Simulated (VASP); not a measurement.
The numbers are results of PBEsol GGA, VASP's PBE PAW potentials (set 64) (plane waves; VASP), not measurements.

VASP input:

INCAR:
```
! general
SYSTEM = SiC
PREC   = Accurate
ENCUT  = 600
LREAL  = .False.
LASPH  = .True.

! electronic loop
EDIFF  = 1E-7
NELM   = 100
ALGO   = Normal

! smearing
ISMEAR = 0
SIGMA  = 0.05

! functional
GGA    = PS

! ions
ISIF   = 2

! output
LWAVE  = .False.
LCHARG = .False.
```

**KPOINTS**
```
Automatic mesh
0
G
 10 10 10
0 0 0
```

**POSCAR**
```
SiC
1
    0.0000000000     2.1800000000     2.1800000000
    2.1800000000     0.0000000000     2.1800000000
    2.1800000000     2.1800000000     0.0000000000
Si C
1 1
Direct
 -0.0229357798  -0.0229357798   0.0229357798
  0.2500000000   0.2500000000   0.2500000000
```

POTCAR, in this order: Si C (PBE.64 set). Program: vasp_std.

Question: Estimate the energy per atom (σ→0), largest force.

Answer: 
The energy per atom (σ→0) is -7911 meV/atom and the largest force is 1.887 eV/Å.

File OSZICAR:
```
...
DAV:   7    -0.158357498812E+02    0.69588E-01   -0.33835E-01  4272   0.410E+00    0.176E+00
DAV:   8    -0.158211739344E+02    0.14576E-01   -0.20027E-02  2912   0.123E+00    0.157E-01
DAV:   9    -0.158211459436E+02    0.27991E-04   -0.83703E-04  4344   0.232E-01    0.104E-01
DAV:  10    -0.158211844676E+02   -0.38524E-04   -0.94275E-05  3640   0.777E-02    0.222E-02
DAV:  11    -0.158211846334E+02   -0.16583E-06   -0.11059E-05  3768   0.227E-02    0.605E-03
DAV:  12    -0.158211847502E+02   -0.11673E-06   -0.64523E-07  2920   0.675E-03    0.590E-04
DAV:  13    -0.158211847856E+02   -0.35468E-07   -0.34886E-08  1920   0.168E-03
   1 F= -.15821185E+02 E0= -.15821185E+02  d E =-.508543E-16
```

The compound is SiC in the zinc blende structure. This cell was strained or had an atom moved on purpose.
